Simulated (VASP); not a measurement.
# Mg in VASP: relaxation of the atoms with LDA

Aim: the relaxation of the atoms of Mg with LDA.

Program: VASP 6.6.1. These are calculated values, not measurements. Logs are shortened: lines on timing, memory, paths and dates and some standing lists are left out, and cuts for length are marked.

## (1) The cell of the first run

The cell holds a slab with vacuum, 19 atoms: a = 6.420 Å, b = 9.630 Å, c = 16.213 Å, α = 90.00°, β = 90.00°, γ = 60.00°.

## (2) Relaxation of the atoms, LDA

File INCAR:

```
PREC = Accurate
ENCUT = 520
EDIFF = 1E-6
ISMEAR = -1
SIGMA = 0.1
LREAL = Auto
LASPH = T
NELM = 60
ALGO = Normal
ISIF = 2
LWAVE = F
LCHARG = F
GGA = CA
IBRION = 2
NSW = 45
EDIFFG = -0.08
```

File KPOINTS:

```
regular mesh
0
Gamma
  2 2 1
```

File POSCAR:

```
Mg
1.0
    6.4200000000      0.0000000000      0.0000000000
    4.8150000000      8.3398250000      0.0000000000
    0.0000000000      0.0000000000     16.2130400000
Mg
19
Selective dynamics
Direct
    0.0000000000      0.0000000000      0.0616787000  F F F
    0.5000000000      0.0000000000      0.0616787000  F F F
    0.0000000000      0.3333333000      0.0616787000  F F F
    0.5000000000      0.3333333000      0.0616787000  F F F
    0.0000000000      0.6666667000      0.0616787000  F F F
    0.5000000000      0.6666667000      0.0616787000  F F F
   -0.1666667000      0.2222222000      0.2224456000  T T T
    0.3333333000      0.2222222000      0.2224456000  T T T
   -0.1666667000      0.5555556000      0.2224456000  T T T
    0.3333333000      0.5555556000      0.2224456000  T T T
   -0.1666667000      0.8888889000      0.2224456000  T T T
    0.3333333000      0.8888889000      0.2224456000  T T T
    0.0000000000      0.0000000000      0.3832125000  T T T
    0.5000000000      0.0000000000      0.3832125000  T T T
    0.0000000000      0.3333333000      0.3832125000  T T T
    0.5000000000      0.3333333000      0.3832125000  T T T
    0.0000000000      0.6666667000      0.3832125000  T T T
    0.5000000000      0.6666667000      0.3832125000  T T T
    0.1650926000      0.1112230000      0.5213729000  T T T
```

Potentials or basis: VASP PAW LDA potentials, release 64 (Mg).

Command:

```console
cat potpaw_LDA.64/Mg/POTCAR > POTCAR
mpirun -np 1 vasp_std > vasp.out
```

OUTCAR:

```text
PREC = Accurate
   ENCUT = 520
   EDIFF = 1E-6
   ISMEAR = -1
   LREAL = Auto
   LASPH = T
   NELM = 60
   ISIF = 2
   GGA = CA
   IBRION = 2
   NSW = 45
   EDIFFG = -0.08

 ion  position               nearest neighbor table
   1  0.000  0.000  0.062-  12 3.20   7 3.20  11 3.20   5 3.21   3 3.21   6 3.21   4 3.21   2 3.21
                             2 3.21
   2  0.500  0.000  0.062-  11 3.20   8 3.20  12 3.20   6 3.21   4 3.21   5 3.21   3 3.21   1 3.21
                             1 3.21
   3  0.000  0.333  0.062-   8 3.20   7 3.20   9 3.20   1 3.21   2 3.21   4 3.21   4 3.21   6 3.21
                             5 3.21
   4  0.500  0.333  0.062-   7 3.20   8 3.20  10 3.20   2 3.21   1 3.21   3 3.21   3 3.21   5 3.21
                             6 3.21
   5  0.000  0.667  0.062-  10 3.20  11 3.20   9 3.20   1 3.21   2 3.21   6 3.21   6 3.21   4 3.21
                             3 3.21
   6  0.500  0.667  0.062-   9 3.20  12 3.20  10 3.20   2 3.21   1 3.21   5 3.21   5 3.21   3 3.21
                             4 3.21
   7  0.833  0.222  0.222-   4 3.20  16 3.20  13 3.20   1 3.20  15 3.20   3 3.20  11 3.21  12 3.21
                             8 3.21   8 3.21  10 3.21   9 3.21
   8  0.333  0.222  0.222-   3 3.20  15 3.20  14 3.20   2 3.20   4 3.20  16 3.20  12 3.21  11 3.21
                             7 3.21   7 3.21   9 3.21  10 3.21
   9  0.833  0.556  0.222-   6 3.20  18 3.20  17 3.20   5 3.20   3 3.20  15 3.20  11 3.21  12 3.21
[... 4 lines left out ...]
                            10 3.21   8 3.21  12 3.21  12 3.21
  12  0.333  0.889  0.222-   1 3.20  13 3.20   6 3.20  18 3.20  14 3.20   2 3.20  10 3.21   8 3.21
                             9 3.21   7 3.21  11 3.21  11 3.21
  13  0.000  0.000  0.383-  19 2.90  12 3.20   7 3.20  11 3.20  17 3.21  15 3.21  18 3.21  16 3.21
                            14 3.21  14 3.21
  14  0.500  0.000  0.383-  19 2.91  11 3.20   8 3.20  12 3.20  18 3.21  16 3.21  17 3.21  15 3.21
                            13 3.21  13 3.21
  15  0.000  0.333  0.383-  19 2.91   8 3.20   7 3.20   9 3.20  13 3.21  14 3.21  16 3.21  16 3.21
                            18 3.21  17 3.21
  16  0.500  0.333  0.383-   7 3.20   8 3.20  10 3.20  14 3.21  13 3.21  15 3.21  15 3.21  17 3.21
                            18 3.21
  17  0.000  0.667  0.383-  10 3.20  11 3.20   9 3.20  13 3.21  14 3.21  18 3.21  18 3.21  16 3.21
                            15 3.21
  18  0.500  0.667  0.383-   9 3.20  12 3.20  10 3.20  14 3.21  13 3.21  17 3.21  17 3.21  15 3.21
                            16 3.21
  19  0.165  0.111  0.521-  13 2.90  15 2.91  14 2.91

  LATTYP: Found a simple monoclinic cell.
 ALAT       =     6.4200000000
 B/A-ratio  =     2.5253956386
 C/A-ratio  =     1.3228757108
 COS(beta)  =    -0.1889822286

  Lattice vectors:

 A1 = (   6.4200000000,   0.0000000000,   0.0000000000)
 A2 = (   0.0000000000,   0.0000000000, -16.2130400000)
 A3 = (  -1.6050000000,   8.3398250000,   0.0000000000)

Analysis of symmetry for initial positions (statically):
=====================================================================
 Subroutine PRICEL returns:
 Original cell was already a primitive cell.

[... 147 lines left out ...]
   NELM   =     60;   NELMIN=  2; NELMDL= -5     # of ELM steps
   EDIFF  = 0.1E-05   stopping-criterion for ELM
   LREAL  =      T    real-space projection
   EDIFFG = -.8E-01   stopping-criterion for IOM
   NSW    =     45    number of steps for IOM
   IBRION =      2    ionic relax: 0-MD 1-quasi-New 2-CG
   NFREE  =      1    steps in history (QN), initial steepest desc. (CG)
   ISIF   =      2    stress and relaxation
   ISYM   =      2    0-nonsym 1-usesym 2-fastsym
   POTIM  = 0.5000    time-step for ionic-motion
   TEBEG  =    0.0;   TEEND  =   0.0 temperature during run
   PSTRESS=    0.0 pullay stress
   NELECT =      38.0000    total number of electrons
   NUPDOWN=      -1.0000    fix difference up-down
   EMIN   =  10.00;   EMAX   =-10.00  energy-range for DOS
   EFERMI =   0.00;   METHOD = LEGACY
   ISMEAR =    -1;   SIGMA  =   0.10  broadening in eV -4-tet -1-fermi 0-gaus
   EFERMI_NEDOS =   21; number of points for ismear=-14 and -15
   IALGO  =     38    algorithm
   IMIX   =      4    mixing-type and parameters
     AMIX     =   0.40;   BMIX     =  1.00
     AMIX_MAG =   1.60;   BMIX_MAG =  1.00
  volume/ion in A,a.u.               =      45.69       308.32
  Fermi-wavevector in a.u.,A,eV,Ry     =   0.576966  1.090308  4.529247  0.332890
  Thomas-Fermi vector in A             =   1.619680
   LORBIT       =      0    0 simple, 1 ext, 2 COOP (PROOUT), +10 PAW based schemes
   GGA     = CA    functional components
   LHFCALC =     F    Hartree Fock is set to
   AEXX    =    0.0000 exact exchange contribution
   IVDW    =     0    specifies the selected vdW correction
   LEPSILON=     F    determine dielectric tensor
   LRPA    =     F    only Hartree local field effects (RPA)
 conjugate gradient relaxation of ions
 non-spin polarized calculation
  energy-cutoff  :      520.00
  volume of cell :      868.07
 maximum number of plane-waves:     23410
 NGX is ok and might be reduce to    48
   NGX = 23   NGY = 35   NGZ = 61

--------------------------------------- Ionic step        1  -------------------------------------------

 number of electron      38.0000000 magnetization

 Free energy of the ion-electron system (eV)
  ---------------------------------------------------
  ext. energy  EPLUGINS =         0.00000000
  ---------------------------------------------------
  free energy    TOTEN  =       -29.18474214 eV

  energy without entropy =      -28.78856741  energy(sigma->0) =      -28.98665478

------------------------ aborting loop because EDIFF is reached ----------------------------------------

  FORCE on cell =-STRESS in cart. coord.  units (eV):
  Direction    XX          YY          ZZ          XY          YZ          ZX
  --------------------------------------------------------------------------------------
  -------------------------------------------------------------------------------------
  Total      -13.4015531     -7.7791508     -3.6439969     -1.5853909     -0.0137158     -0.0019352
  in kB      -24.7348508    -14.3577489     -6.7256174     -2.9261091     -0.0253149     -0.0035718
  external PRESSURE =     -15.2727390 kB  Pullay stress =       0.0000000 kB
[... 411 lines left out ...]
--------------------------------------- Ionic step        9  -------------------------------------------

 number of electron      38.0000000 magnetization

 Free energy of the ion-electron system (eV)
  ---------------------------------------------------
  ext. energy  EPLUGINS =         0.00000000
  ---------------------------------------------------
  free energy    TOTEN  =       -29.30575606 eV

  energy without entropy =      -28.93448619  energy(sigma->0) =      -29.12012112

 E-fermi :  -0.5190     XC(G=0):  -5.4555

 val. band max:       -0.6226830236   @ k =   0.5000   0.5000   0.0000
 cond. band min:      -0.5090544706   @ k =   0.0000   0.0000   0.0000
 fundamental gap:      0.1136285530
 Fermi energy:        -0.5190435557

 k-point     1 :       0.0000    0.0000    0.0000
  band No.  band energies     occupation
      1      -7.0366      2.00000
      2      -5.7182      2.00000
      3      -4.9093      2.00000
      4      -4.8970      2.00000
      5      -3.9700      2.00000
      6      -3.5505      2.00000
[... 163 lines left out ...]
  FREE ENERGIE OF THE ION-ELECTRON SYSTEM (eV)
  ---------------------------------------------------
  free  energy   TOTEN  =       -29.3057560598 eV

  energy  without entropy=      -28.9344861875  energy(sigma->0) =      -29.12012112

 reached required accuracy - stopping structural energy minimisation
```

OSZICAR:

```text
N       E                     dE             d eps       ncg     rms          rms(c)
DAV:   1     0.650639592191E+02    0.65064E+02   -0.96954E+03   232   0.868E+02
DAV:   2    -0.250730726020E+02   -0.90137E+02   -0.86465E+02   289   0.104E+02
DAV:   3    -0.304466459980E+02   -0.53736E+01   -0.51780E+01   304   0.239E+01
[... 83 lines left out ...]
DAV:   6    -0.293057512899E+02    0.40737E-06   -0.10628E-05   320   0.128E-02    0.216E-03
DAV:   7    -0.293057526980E+02   -0.14081E-05   -0.23010E-06   227   0.559E-03    0.121E-03
DAV:   8    -0.293057542123E+02   -0.15143E-05   -0.56069E-07   198   0.285E-03    0.669E-04
DAV:   9    -0.293057554204E+02   -0.12081E-05   -0.38743E-07   188   0.191E-03    0.366E-04
DAV:  10    -0.293057560598E+02   -0.63943E-06   -0.26372E-07   188   0.144E-03
   9 F= -.29305756E+02 E0= -.29120121E+02  d E =-.266562E-01
```

Wall time 27 min (1 thread of Intel Xeon (Emerald Rapids), shared host); peak memory 0.64 GiB.

Results:

| Quantity | Value |
| --- | --- |
| Free energy | -29.3058 eV |
| Energy gained by relaxing | 6.4 meV/atom |
| Ionic steps | 9 |
| Band gap on the k mesh | zero (bands 19 and 20 overlap by 0.40 eV) |

Step by step:
```csv
step,energy change (eV),largest force on free atoms (eV/Å),pressure (GPa)
1,0.0000,0.3449,-1.53
2,-0.0178,0.2787,-1.53
3,-0.0484,0.1182,-1.53
4,-0.0517,0.1469,-1.52
5,-0.0593,0.1483,-1.51
6,-0.0779,0.1521,-1.46
7,-0.0944,0.1586,-1.37
8,-0.1055,0.1342,-1.32
9,-0.1210,0.0672,-1.21
```

Final structure:
```xyz
19
Lattice="6.4200 0.0000 0.0000 4.8150 8.3398 0.0000 0.0000 0.0000 16.2130" Properties=species:S:1:pos:R:3 pbc="T T T"
Mg    0.0000    0.0000    1.0000
Mg    3.2100    0.0000    1.0000
Mg    1.6050    2.7799    1.0000
Mg    4.8150    2.7799    1.0000
Mg    3.2100    5.5599    1.0000
Mg    6.4200    5.5599    1.0000
Mg    6.4151    1.8541    3.5214
Mg    3.2100    1.8593    3.5277
Mg    8.0112    4.6634    3.5046
Mg    4.8227    4.6064    3.5682
Mg    9.6368    7.3767    3.4514
Mg    6.4083    7.4185    3.5046
Mg   11.1898    8.3195    5.9750
Mg    8.0657    8.3075    5.9827
Mg    8.0121    2.8491    5.9938
Mg    4.8294    2.7372    6.1722
Mg    3.2070    5.5498    6.0417
Mg    6.4310    5.5967    6.0922
Mg    1.5917    0.9335    8.2753
```

Levels at points of the mesh, in eV from the Fermi level:
```csv
k point,band 15,band 16,band 17,band 18,band 19,band 20,band 21,band 22
"(0.00, 0.00, 0.00)",-1.06,-0.88,-0.69,-0.22,0.01,0.05,0.14,0.60
"(0.50, 0.00, 0.00)",-0.60,-0.41,-0.30,-0.17,-0.15,0.14,0.55,0.61
"(0.00, 0.50, 0.00)",-1.16,-0.69,-0.68,-0.40,-0.19,-0.15,0.03,0.08
"(0.50, 0.50, 0.00)",-1.07,-0.71,-0.39,-0.10,0.25,0.32,0.70,1.21
```

Caveat: the k points lie up to 0.50 Å⁻¹ apart; there is no dipole correction, which matters where the two faces differ.

The gap in the log of VASP goes by the Fermi energy; the results here count the filled bands.